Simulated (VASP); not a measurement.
All values below come from r2SCAN meta-GGA, VASP's PBE PAW potentials (set 64) (plane waves; VASP).

The input files of a VASP run:

POSCAR:
```
Fe
1.0
 -1.3901079178   1.3901079178   1.3901079178
  1.3901079178  -1.3901079178   1.3901079178
  1.3901079178   1.3901079178  -1.3901079178
Fe
1
Cartesian
  0.0000000000   0.0000000000   0.0000000000
```

### INCAR
```
SYSTEM = Fe
PREC = Accurate
ENCUT = 500
EDIFF = 1E-6
NELM = 100
ALGO = Normal
LREAL = .FALSE.
LASPH = .TRUE.
ISMEAR = 1
SIGMA = 0.1
METAGGA = R2SCAN
LMIXTAU = .TRUE.
LMAXMIX = 4
ISPIN = 2
MAGMOM = 2.7
LORBIT = 10
LWAVE = .FALSE.
LCHARG = .FALSE.
IBRION = 2
ISIF = 3
NSW = 40
EDIFFG = -0.02
PSTRESS = 300
```

### KPOINTS
```
Automatic mesh
0
Gamma
18 18 18
0 0 0
```

POTCAR, in this order: Fe (PBE.64 set). Program: vasp_std.

Energy and stress use the plane-wave basis of the starting cell.

**Question.** Estimate the energy per atom (σ→0), cell moment, volume per atom, band gap (on the k-mesh).

**Answer.** 
energy per atom (σ→0): -14.208 eV/atom
cell moment: 2.27 μB
band gap (on the k-mesh): none (metal, semimetal or under 0.01 eV)
volume per atom: 10.13 Å³/atom

OSZICAR:
```
...
       N       E                     dE             d eps       ncg     rms          rms(c)
DAV:   1    -0.142083145464E+02    0.57442E-02   -0.20901E-02  7317   0.266E+00    0.319E-01
DAV:   2    -0.142074789885E+02    0.83556E-03   -0.73982E-03  7578   0.137E+00    0.295E-01
DAV:   3    -0.142074783138E+02    0.67470E-06   -0.28194E-04  7819   0.268E-01    0.110E-01
DAV:   4    -0.142074694907E+02    0.88231E-05   -0.12368E-05  7255   0.587E-02    0.219E-02
DAV:   5    -0.142074622819E+02    0.72088E-05   -0.15843E-05  7743   0.434E-02    0.413E-03
DAV:   6    -0.142074622850E+02   -0.31691E-08   -0.78138E-07  5264   0.120E-02
   4 F= -.12310832E+02 E0= -.12311014E+02  d E =-.198127E-01  mag=     2.2735
```

The compound is Fe in the bcc structure. This run relaxes it under an external pressure of 30 GPa. Symmetry was kept, so distortions that lower it aren't found.
